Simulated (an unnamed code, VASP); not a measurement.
# One calculation of ZnC2, two programs

```xyz
3
Lattice="-2.1140 2.1140 2.5184 2.1140 -2.1140 2.5184 2.1140 2.1140 -2.5184" Properties=species:S:1:pos:R:3 pbc="T T T"
Zn    0.0000    0.0000    0.0000
C     0.0000    0.0000    3.1388
C     0.0000    0.0000    1.8980
```

The cell comes from a database or a generator and needn't be the stable form of this composition.

Alike in both runs: functional PBE; k mesh 8 × 8 × 8; occupations gaussian, width 0.1 eV; no spin polarisation.

The unnamed code relaxed the structure, and its values are those at the end. VASP's run is a single point on that final structure, the one shown.

|  | VASP | unnamed code |
| --- | --- | --- |
| version | VASP 6.6.1 | unnamed code |
| potentials or method | VASP PAW PBE potentials, release 64 (Zn, C) | scalar-relativistic, plane waves, PAW |
| plane-wave cutoff (eV) | 520 | 420 |
| valence electrons in the cell | 20 | 20 |

The unnamed code gave:

```
gap on the k mesh at the Fermi level (eV) : 3.68
least direct gap on the mesh (eV)         : 3.98
pressure (GPa)                            : 0.2
rms of the force components (eV/Å)        : 0.017
```

**Question.** Estimate VASP's values.

**Answer.** gap on the k mesh at the Fermi level (eV): 3.70; least direct gap on the mesh (eV): 4.00; pressure (GPa): 0.6; rms of the force components (eV/Å): 0.006.

Caveats: the standard files for N, O and F lose accuracy on very short bonds. A k mesh can miss the band edges. PBE gaps usually lie below the measured ones, often by a third to a half.
